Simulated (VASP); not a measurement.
Calculation: PBE GGA, VASP's PBE PAW potentials (set 64) (plane waves; VASP).

A VASP calculation is set up with these files.

KPOINTS:
```
Automatic mesh
0
gamma
 1 1 1
0 0 0
```

File POSCAR:
```
AsSi63
1
   10.9370747000     0.0000000000     0.0000000000
    0.0000000000    10.9370747000     0.0000000000
   -0.0000000000    -0.0000000000    10.9370747000
Si As
63 1
Direct
  0.5000000000   0.0000000000   0.0000000000
  0.6250000000   0.1250000000   0.1250000000
  0.7500000000   0.2500000000   0.0000000000
  0.8750000000   0.3750000000   0.1250000000
  0.7500000000   0.0000000000   0.2500000000
  0.8750000000   0.1250000000   0.3750000000
  0.0000000000   0.0000000000   0.0000000000
  0.1250000000   0.1250000000   0.1250000000
  0.2500000000   0.2500000000   0.0000000000
  0.3750000000   0.3750000000   0.1250000000
  0.5000000000   0.5000000000   0.0000000000
  0.6250000000   0.6250000000   0.1250000000
  0.7500000000   0.7500000000   0.0000000000
  0.8750000000   0.8750000000   0.1250000000
  0.2500000000   0.0000000000   0.2500000000
  0.3750000000   0.1250000000   0.3750000000
  0.5000000000   0.2500000000   0.2500000000
  0.6254290000   0.3793020000   0.3786580000
  0.7500000000   0.5000000000   0.2500000000
  0.8750000000   0.6250000000   0.3750000000
  0.5000000000   0.0000000000   0.5000000000
  0.6250000000   0.1250000000   0.6250000000
  0.7500000000   0.2500000000   0.5000000000
  0.8750000000   0.3750000000   0.6250000000
  0.7500000000   0.0000000000   0.7500000000
  0.8750000000   0.1250000000   0.8750000000
  0.0000000000   0.5000000000   0.0000000000
  0.1250000000   0.6250000000   0.1250000000
  0.2500000000   0.7500000000   0.0000000000
  0.3750000000   0.8750000000   0.1250000000
  0.0000000000   0.2500000000   0.2500000000
  0.1250000000   0.3750000000   0.3750000000
  0.2500000000   0.5000000000   0.2500000000
  0.3759740000   0.6267570000   0.3753710000
  0.5000000000   0.7500000000   0.2500000000
  0.6250000000   0.8750000000   0.3750000000
  0.0000000000   0.0000000000   0.5000000000
  0.1250000000   0.1250000000   0.6250000000
  0.2500000000   0.2500000000   0.5000000000
  0.3761170000   0.3793120000   0.6265250000
  0.6228090000   0.6212300000   0.6266010000
  0.7500000000   0.7500000000   0.5000000000
  0.8750000000   0.8750000000   0.6250000000
  0.2500000000   0.0000000000   0.7500000000
  0.3750000000   0.1250000000   0.8750000000
  0.5000000000   0.2500000000   0.7500000000
  0.6250000000   0.3750000000   0.8750000000
  0.7500000000   0.5000000000   0.7500000000
  0.8750000000   0.6250000000   0.8750000000
  0.0000000000   0.7500000000   0.2500000000
  0.1250000000   0.8750000000   0.3750000000
  0.0000000000   0.5000000000   0.5000000000
  0.1250000000   0.6250000000   0.6250000000
  0.2500000000   0.7500000000   0.5000000000
  0.3750000000   0.8750000000   0.6250000000
  0.0000000000   0.2500000000   0.7500000000
  0.1250000000   0.3750000000   0.8750000000
  0.2500000000   0.5000000000   0.7500000000
  0.3750000000   0.6250000000   0.8750000000
  0.5000000000   0.7500000000   0.7500000000
  0.6250000000   0.8750000000   0.8750000000
  0.0000000000   0.7500000000   0.7500000000
  0.1250000000   0.8750000000   0.8750000000
  0.4995110000   0.4974630000   0.5035510000
```

**INCAR**
```
! general
SYSTEM   =  AsSi63
PREC     =  Normal
ENCUT    =  400
LREAL    =  Auto
LASPH    =  .True.
ISYM     =  0
NELECT   =  259.0

! electronic loop
EDIFF    =  1E-5
NELM     =  100
NELMIN   =  4
ALGO     =  Fast
LMAXMIX  =  4

! smearing
ISMEAR   =  0
SIGMA    =  0.05

! functional
GGA      =  PE

! spin
ISPIN    =  2
MAGMOM   =  64*0.0156
NUPDOWN  =  1

! ions
IBRION   =  2
NSW      =  60
ISIF     =  2
EDIFFG   =  -0.03

! output
LWAVE    =  .True.
LCHARG   =  .False.
LORBIT   =  10
```

POTCAR, in this order: Si As (PBE.64 set). Program: vasp_gam.

What VASP printed:

OSZICAR:
```
       N       E                     dE             d eps       ncg     rms          rms(c)
DAV:   1     0.119494428218E+04    0.11949E+04   -0.97086E+04   648   0.114E+03
DAV:   2    -0.188263014397E+03   -0.13832E+04   -0.13259E+04   870   0.205E+02
DAV:   3    -0.328568414372E+03   -0.14031E+03   -0.13560E+03   784   0.597E+01
DAV:   4    -0.333209413383E+03   -0.46410E+01   -0.46081E+01   768   0.130E+01
DAV:   5    -0.333339249552E+03   -0.12984E+00   -0.12937E+00   784   0.223E+00    0.274E+01
RMM:   6    -0.328455469478E+03    0.48838E+01   -0.31111E+00   648   0.266E+00    0.167E+01
RMM:   7    -0.326507687862E+03    0.19478E+01   -0.70477E+00   656   0.418E+00    0.116E+00
RMM:   8    -0.326543727525E+03   -0.36040E-01   -0.64264E-01   648   0.162E+00    0.698E-01
RMM:   9    -0.326565990524E+03   -0.22263E-01   -0.15469E-01   660   0.745E-01    0.608E-01
RMM:  10    -0.326569745102E+03   -0.37546E-02   -0.23984E-02   670   0.309E-01    0.440E-01
RMM:  11    -0.326573202598E+03   -0.34575E-02   -0.15011E-02   648   0.229E-01    0.162E-01
RMM:  12    -0.326573150298E+03    0.52300E-04   -0.24386E-03   657   0.109E-01    0.752E-02
RMM:  13    -0.326573223925E+03   -0.73627E-04   -0.81451E-04   699   0.579E-02    0.105E-01
RMM:  14    -0.326573223533E+03    0.39277E-06   -0.16898E-04   651   0.260E-02    0.168E-01
RMM:  15    -0.326573326940E+03   -0.10341E-03   -0.77771E-04   697   0.477E-02    0.423E-02
RMM:  16    -0.326573339948E+03   -0.13009E-04   -0.12793E-04   642   0.176E-02    0.383E-02
RMM:  17    -0.326573340531E+03   -0.58259E-06   -0.17692E-05   386   0.890E-03
   1 F= -.32657334E+03 E0= -.32654285E+03  d E =-.326573E+03  mag=     1.0000
       N       E                     dE             d eps       ncg     rms          rms(c)
DAV:   1    -0.326944230179E+03   -0.37089E+00   -0.82694E+00   704   0.496E+00    0.128E+00
RMM:   2    -0.326999297640E+03   -0.55067E-01   -0.64703E-01   649   0.149E+00    0.552E-01
RMM:   3    -0.327007229162E+03   -0.79315E-02   -0.11194E-01   666   0.678E-01    0.321E-01
RMM:   4    -0.327007905582E+03   -0.67642E-03   -0.19298E-02   659   0.300E-01    0.183E-01
RMM:   5    -0.327008461879E+03   -0.55630E-03   -0.43441E-03   696   0.138E-01    0.906E-02
RMM:   6    -0.327008657813E+03   -0.19593E-03   -0.10686E-03   688   0.680E-02    0.395E-02
RMM:   7    -0.327008708106E+03   -0.50293E-04   -0.30270E-04   671   0.349E-02    0.145E-02
RMM:   8    -0.327008718608E+03   -0.10502E-04   -0.67677E-05   537   0.167E-02    0.934E-03
RMM:   9    -0.327008721561E+03   -0.29529E-05   -0.16587E-05   411   0.838E-03
   2 F= -.32700872E+03 E0= -.32698740E+03  d E =-.435381E+00  mag=     1.0000
       N       E                     dE             d eps       ncg     rms          rms(c)
DAV:   1    -0.327045741115E+03   -0.37023E-01   -0.17086E+00   704   0.229E+00    0.562E-01
RMM:   2    -0.327056246436E+03   -0.10505E-01   -0.12959E-01   649   0.675E-01    0.246E-01
RMM:   3    -0.327058132127E+03   -0.18857E-02   -0.22767E-02   672   0.306E-01    0.126E-01
RMM:   4    -0.327058171556E+03   -0.39429E-04   -0.34193E-03   661   0.131E-01    0.548E-02
RMM:   5    -0.327058244870E+03   -0.73314E-04   -0.75517E-04   707   0.599E-02    0.273E-02
RMM:   6    -0.327058257972E+03   -0.13102E-04   -0.17898E-04   632   0.275E-02    0.163E-02
RMM:   7    -0.327058262520E+03   -0.45488E-05   -0.43482E-05   465   0.126E-02
   3 F= -.32705826E+03 E0= -.32703843E+03  d E =-.484922E+00  mag=     1.0000
       N       E                     dE             d eps       ncg     rms          rms(c)
DAV:   1    -0.327096840149E+03   -0.38582E-01   -0.12000E+00   704   0.205E+00    0.533E-01
RMM:   2    -0.327103732622E+03   -0.68925E-02   -0.77645E-02   648   0.590E-01    0.209E-01
RMM:   3    -0.327104621620E+03   -0.88900E-03   -0.13193E-02   661   0.270E-01    0.923E-02
RMM:   4    -0.327104758859E+03   -0.13724E-03   -0.22984E-03   683   0.118E-01    0.513E-02
RMM:   5    -0.327104784438E+03   -0.25579E-04   -0.41533E-04   692   0.496E-02    0.159E-02
RMM:   6    -0.327104793749E+03   -0.93115E-05   -0.91526E-05   603   0.220E-02
   4 F= -.32710479E+03 E0= -.32708556E+03  d E =-.465312E-01  mag=     1.0000
       N       E                     dE             d eps       ncg     rms          rms(c)
DAV:   1    -0.327105738048E+03   -0.95361E-03   -0.38902E-02   768   0.369E-01    0.986E-02
RMM:   2    -0.327105969852E+03   -0.23180E-03   -0.25764E-03   648   0.108E-01    0.386E-02
RMM:   3    -0.327106001056E+03   -0.31204E-04   -0.43965E-04   661   0.495E-02    0.170E-02
RMM:   4    -0.327106005933E+03   -0.48764E-05   -0.74835E-05   630   0.216E-02
   5 F= -.32710601E+03 E0= -.32708683E+03  d E =-.477434E-01  mag=     1.0000
       N       E                     dE             d eps       ncg     rms          rms(c)
DAV:   1    -0.327112472605E+03   -0.64715E-02   -0.15518E-01   704   0.747E-01    0.203E-01
RMM:   2    -0.327113289404E+03   -0.81680E-03   -0.95463E-03   648   0.212E-01    0.779E-02
RMM:   3    -0.327113408262E+03   -0.11886E-03   -0.16917E-03   659   0.967E-02    0.371E-02
RMM:   4    -0.327113427307E+03   -0.19045E-04   -0.29288E-04   683   0.422E-02    0.189E-02
RMM:   5    -0.327113432298E+03   -0.49912E-05   -0.59416E-05   546   0.187E-02
   6 F= -.32711343E+03 E0= -.32709437E+03  d E =-.742637E-02  mag=     1.0000
       N       E                     dE             d eps       ncg     rms          rms(c)
DAV:   1    -0.327114322489E+03   -0.89518E-03   -0.44669E-02   720   0.401E-01    0.109E-01
RMM:   2    -0.327114564940E+03   -0.24245E-03   -0.28081E-03   648   0.115E-01    0.417E-02
RMM:   3    -0.327114602290E+03   -0.37350E-04   -0.50259E-04   659   0.528E-02    0.203E-02
RMM:   4    -0.327114608008E+03   -0.57185E-05   -0.85647E-05   655   0.231E-02
   7 F= -.32711461E+03 E0= -.32709561E+03  d E =-.860208E-02  mag=     1.0000
       N       E                     dE             d eps       ncg     rms          rms(c)
DAV:   1    -0.327115978144E+03   -0.13759E-02   -0.42192E-02   704   0.389E-01    0.106E-01
RMM:   2    -0.327116213372E+03   -0.23523E-03   -0.25157E-03   648   0.111E-01    0.414E-02
RMM:   3    -0.327116238891E+03   -0.25519E-04   -0.44649E-04   659   0.508E-02    0.199E-02
RMM:   4    -0.327116243831E+03   -0.49400E-05   -0.86944E-05   654   0.230E-02
   8 F= -.32711624E+03 E0= -.32709752E+03  d E =-.163582E-02  mag=     1.0000
```

**OUTCAR**
```
------------------------ aborting loop because EDIFF is reached ----------------------------------------
  FORCE on cell =-STRESS in cart. coord.  units (eV):
  Direction    XX          YY          ZZ          XY          YZ          ZX
  --------------------------------------------------------------------------------------
  Total       23.5942532     23.5680750     23.6145651      0.0675938     -0.0372128      0.0094162
  in kB       28.8943735     28.8623148     28.9192482      0.0827778     -0.0455722      0.0115314
  external PRESSURE =      28.8919788 kB  Pullay stress =       0.0000000 kB
  volume of cell :     1308.29
      direct lattice vectors                 reciprocal lattice vectors
    10.937074700  0.000000000  0.000000000     0.091432127  0.000000000  0.000000000
     0.000000000 10.937074700  0.000000000     0.000000000  0.091432127  0.000000000
     0.000000000  0.000000000 10.937074700     0.000000000  0.000000000  0.091432127
 POSITION                                       TOTAL-FORCE (eV/Angst)
 -----------------------------------------------------------------------------------
      5.46722      0.00013      0.00327         0.000293     -0.005031      0.009437
      6.84028      1.37808      1.38008         0.011339     -0.006040     -0.000239
      8.20140      2.73664      0.00974         0.008709     -0.001671      0.000777
      9.55992      4.09580      1.37852        -0.001905     -0.000539      0.007771
      8.20138      0.00466      2.73697         0.009706     -0.003881     -0.008306
      9.56074      1.37842      4.09623         0.000888     -0.005153     -0.006338
     10.93633     10.93534      0.00118        -0.000794     -0.003544      0.007152
      1.37410      1.37422      1.37373         0.001099     -0.002173      0.001515
      2.73883      2.73864     10.93347        -0.009531     -0.002922      0.005316
      4.09592      4.09503      1.37684        -0.004646      0.001168     -0.001609
      5.46725      5.46624      0.00328        -0.001315      0.001091     -0.000943
      6.84246      6.84256      1.37380         0.005299      0.003090      0.000277
      8.20118      8.20181     10.93197         0.007987      0.009367      0.006044
      9.56327      9.56330      1.37384         0.000574      0.001965      0.003381
      2.73892     10.93276      2.73726        -0.010977     -0.007266     -0.011849
      4.09653      1.37784      4.09594        -0.002112     -0.008894      0.001174
      5.46737      2.73494      2.73239        -0.005571     -0.009778     -0.015150
      6.90398      4.04098      4.04026         0.007592     -0.011748     -0.017761
      8.21020      5.47411      2.72884         0.001130     -0.016116     -0.005218
      9.56362      6.84400      4.09628         0.005894     -0.003361     -0.002025
      5.46723     10.93601      5.46972        -0.002672     -0.009469      0.007956
      6.84170      1.37470      6.84180         0.006417     -0.003184      0.006752
      8.20952      2.73120      5.47462         0.003627     -0.001371     -0.001068
      9.56483      4.09396      6.84309        -0.000119     -0.000437      0.006008
      8.20072     10.93002      8.19927         0.006231      0.006498      0.006067
      9.56375      1.37401      9.56369        -0.004730     -0.003996     -0.002027
     10.93561      5.46715      0.00409        -0.001594     -0.001730      0.006441
      1.37712      6.84091      1.37838        -0.002197      0.008755      0.001535
      2.73652      8.20286      0.00919        -0.002178      0.010761      0.000571
      4.09588      9.56145      1.37841        -0.005789      0.005509      0.001112
     10.93184      2.73888      2.73650        -0.000512     -0.004626     -0.010835
      1.37615      4.09572      4.09535        -0.002016     -0.000909     -0.000873
      2.73164      5.46531      2.72972        -0.006445     -0.004330     -0.010953
      4.03421      6.90794      4.03393        -0.001544     -0.002695     -0.001454
      5.47388      8.21158      2.72730        -0.009034      0.005488     -0.009185
      6.84313      9.56221      4.09674         0.002084      0.012135     -0.003038
     10.93476     10.93530      5.46988        -0.000743     -0.003430      0.002667
      1.37704      1.37661      6.84043         0.001784     -0.004363      0.007129
      2.73077      2.73214      5.46785        -0.011548     -0.008812      0.004356
      4.02584      4.03219      6.91582        -0.005664     -0.007205      0.003564
      6.90299      6.90060      6.90998         0.010690      0.017789      0.000196
      8.20610      8.20600      5.46846         0.013393      0.017057      0.005123
      9.55825      9.55961      6.84078         0.001637      0.002400      0.008368
      2.73775      0.00553      8.19976        -0.003261     -0.006797      0.002786
      4.09631      1.37740      9.56130        -0.004075     -0.001083     -0.001517
      5.47298      2.72995      8.20964        -0.009168     -0.001268     -0.002409
      6.84285      4.09333      9.56647         0.003210      0.002614     -0.000442
      8.21178      5.45995      8.21148         0.000265      0.004237     -0.005292
      9.56168      6.84131      9.56156        -0.000402      0.007758      0.000781
      0.00563      8.20231      2.73645        -0.000277      0.013853     -0.010169
      1.37747      9.56185      4.09592        -0.004691      0.009422     -0.005665
     10.93676      5.46645      5.46939        -0.006525     -0.002859      0.009215
      1.37258      6.84396      6.84157        -0.001531     -0.000785      0.007197
      2.72876      8.21158      5.47442        -0.001053      0.010328      0.000676
      4.09507      9.56328      6.84291        -0.004669      0.006671      0.004460
      0.00710      2.73713      8.20004        -0.010338      0.002740      0.002692
      1.37527      4.09557      9.56359         0.005379      0.002552      0.000373
      2.72385      5.47682      8.21438         0.007104     -0.022506     -0.007945
      4.09470      6.84465      9.56671        -0.002675     -0.006018      0.002376
      5.46257      8.21067      8.20993         0.008739      0.012163      0.003016
      6.84115      9.56178      9.56162         0.004544      0.003350      0.001435
     10.92959      8.20256      8.19918         0.001891      0.008056      0.003706
      1.37390      9.56351      9.56320         0.001179      0.000628     -0.000393
      5.46066      5.46646      5.48087         0.003616     -0.001454     -0.006698
 -----------------------------------------------------------------------------------
    total drift:                               -0.047685     -0.052297      0.061638
  FREE ENERGIE OF THE ION-ELECTRON SYSTEM (eV)
  ---------------------------------------------------
  free  energy   TOTEN  =      -327.1162438310 eV

  energy  without entropy=     -327.0788024768  energy(sigma->0) =     -327.09752315

 total charge

# of ion       s       p       d       tot
------------------------------------------
    1        0.759   0.933   0.000   1.693
    2        0.740   0.948   0.000   1.688
    3        0.739   0.949   0.000   1.688
    4        0.739   0.949   0.000   1.688
    5        0.739   0.949   0.000   1.687
    6        0.740   0.947   0.000   1.688
    7        0.742   0.943   0.000   1.685
    8        0.741   0.945   0.000   1.686
    9        0.739   0.949   0.000   1.688
   10        0.739   0.950   0.000   1.689
   11        0.743   0.942   0.000   1.686
   12        0.741   0.948   0.000   1.689
   13        0.739   0.949   0.000   1.688
   14        0.739   0.947   0.000   1.686
   15        0.739   0.949   0.000   1.687
   16        0.741   0.948   0.000   1.689
   17        0.737   0.955   0.000   1.692
   18        0.746   0.924   0.000   1.670
   19        0.737   0.955   0.000   1.692
   20        0.741   0.948   0.000   1.689
...
```
(Selected blocks of OUTCAR.)

### CONTCAR
```
AsSi63
   1.00000000000000
    10.9370747000000001    0.0000000000000000    0.0000000000000000
     0.0000000000000000   10.9370747000000001    0.0000000000000000
     0.0000000000000000    0.0000000000000000   10.9370747000000001
  Si              As
    63     1
Direct
     0.4998793905779718    0.0000117456987249    0.0002990099639101
     0.6254217406236259    0.1260008114061464    0.1261837477791023
     0.7498716652284741    0.2502171751520179    0.0008907378383472
     0.8740840953567309    0.3744880654678512    0.1260411959527299
     0.7498697882741691    0.0004261243269040    0.2502471931123356
     0.8741589294656399    0.1260316662910499    0.3745267734808681
     0.9999322779759388    0.9998416623240637    0.0001081646507218
     0.1256368741022807    0.1256477113928973    0.1256033337866186
     0.2504172214051614    0.2504000521635026    0.9996701791715722
     0.3744982661671201    0.3744170782681703    0.1258877062173146
     0.4998818871244057    0.4997895012453346    0.0003001030894934
     0.6256210093151386    0.6256299060996650    0.1256096651944371
     0.7498511821669918    0.7499086253036228    0.9995336820479153
     0.8743904484066115    0.8743926858886809    0.1256134964439746
     0.2504253636987138    0.9996053657501560    0.2502733433527771
     0.3745543565033657    0.1259790158408052    0.3745003248820701
     0.4998935978265971    0.2500614986936650    0.2498284340535315
     0.6312454203614448    0.3694757028814907    0.3694096901049163
     0.7506756935375640    0.5005095880321159    0.2495038015115661
     0.8744217315621883    0.6257614211508112    0.3745318322781153
     0.4998800452751905    0.9999029817680838    0.5001081524456925
     0.6255508464340737    0.1256915929350565    0.6255605069251104
     0.7506138450410400    0.2497192961452503    0.5005557905809830
     0.8745324216321892    0.3743193579494329    0.6256783215828855
     0.7498094970867832    0.9993550879700893    0.7496765419033636
     0.8744339867680996    0.1256289157218324    0.8744280912614419
     0.9998656812257488    0.4998732626315258    0.0003735510460610
     0.1259133667844499    0.6254789781754156    0.1260280603258219
     0.2502060516436950    0.7500045783536667    0.0008405463805163
     0.3744948537608678    0.8742235806919916    0.1260310656614541
     0.9995213778383515    0.2504219091518348    0.2502044686942837
     0.1258238724430143    0.3744800301853497    0.3744469189737493
     0.2497595404463591    0.4997047243131444    0.2495843171733929
     0.3688562619561118    0.6316073306667837    0.3688309350031886
     0.5004883262677100    0.7508021751489400    0.2493629616725176
     0.6256819192735040    0.8742933012169896    0.3745739448593496
     0.9997880183384831    0.9998379602794464    0.5001225235983927
     0.1259059979570772    0.1258666383863357    0.6254352897864028
     0.2496801001973250    0.2498052172484833    0.4999374885628601
     0.3680913371268755    0.3686720908090437    0.6323280774369628
     0.6311550947664906    0.6309365575748896    0.6317942411592673
     0.7503013475092283    0.7502917805567350    0.4999933286784705
     0.8739314535339422    0.8740555302203553    0.6254673102782371
     0.2503183391819674    0.0005054959271636    0.7497210720963823
     0.3745344815302897    0.1259383053458508    0.8742103465441329
     0.5004062480834376    0.2496054916246055    0.7506249459962120
     0.6256565326470090    0.3742619812403882    0.8746826988093694
     0.7508204012579112    0.4992151633421877    0.7507931348311383
     0.8742449510893431    0.6255157370879841    0.8742333406353856
     0.0005148673677753    0.7499542743928577    0.2501995439895048
     0.1259453127301792    0.8742602931821922    0.3744990634198750
     0.9999711258253047    0.4998090989861727    0.5000779692940981
     0.1254976729307334    0.6257580866373111    0.6255391617322326
     0.2494962236020398    0.7508020793581173    0.5005379729907636
     0.3744207227650503    0.8743912867116012    0.6256619854212065
     0.0006493433197767    0.2502616569573912    0.7497475465539172
     0.1257438574475187    0.3744667543451973    0.8744192020933278
     0.2490475132086786    0.5007570639465327    0.7510584830247693
     0.3743872769177105    0.6258206220335568    0.8747050045017335
     0.4994540175550644    0.7507189235850612    0.7506516437573604
     0.6255010092345769    0.8742539379672971    0.8742389945652744
     0.9993160028644170    0.7499778356215850    0.7496684879356676
     0.1256182599071047    0.8744118702771336    0.8743832831934002
     0.4992796575473599    0.4998097599514607    0.5011272697115312
```

The cell is charged, with a uniform compensating background. The supercell is sampled at Γ alone, which is coarse: total energies, pressure and levels can be off, energies of defects by several tenths of an eV.

The cell is a supercell with a defect, built from Si (diamond): As_Si, charge -2. Arsenic on a silicon site is a shallow donor, so the added electrons fill conduction-band states spread over the whole cell: this is not a bound -2 state of the defect.
